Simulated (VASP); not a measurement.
Data:

```
KNbO3
1.0
    2.84010     1.63973     2.32944
   -2.84010     1.63973     2.32944
    0.00000    -3.27946     2.32944
K Nb O
1 1 3
Direct
  0.98621   0.98621   0.98621
  0.49830   0.49830   0.49830
  0.96743   0.47077   0.47077
  0.47077   0.96743   0.47077
  0.47077   0.47077   0.96743
```

Calculation: r2SCAN meta-GGA, VASP's PBE PAW potentials (set 64) (plane waves; VASP). Numerical set-up: 520 eV cut-off, 6×6×6 Γ-centred mesh, tetrahedra with Blöchl corrections, potentials K_sv Nb_sv O.

Q: Give the energies of bands 12 to 23 at the high-symmetry points, in eV from the valence-band maximum.

A: 
```
band      Γ      T     H2      L     S0      F
----  -----  -----  -----  -----  -----  -----
12    -2.21  -5.19  -5.19  -5.05  -5.21  -5.21
13    -2.18  -5.19  -5.19  -2.70  -4.79  -4.79
14    -2.18  -4.39  -4.39  -2.66  -4.35  -4.35
15    -1.41  -3.83  -3.83  -2.00  -2.88  -2.88
16    -1.41  -3.83  -3.83  -2.00  -2.79  -2.79
17    -1.24  -3.71  -3.71  -1.90  -1.43  -1.43
18    -1.04  -0.02  -0.02  -1.51  -1.37  -1.37
19    -0.99  -0.02  -0.02  -1.31  -1.35  -1.35
20    -0.99   0.00   0.00  -1.00  -0.05  -0.05
21     2.71   5.63   5.63   2.88   4.83   4.83
22     2.71   5.91   5.91   4.73   4.85   4.85
23     2.95   5.91   5.91   4.91   5.75   5.75
```

The gap is indirect, 2.71 eV, from the valence maximum at T to the conduction minimum at Γ.

The structure comes from a computed database's KNbO3 entry (R3m); how it stands against other phases isn't given here. It was relaxed first.
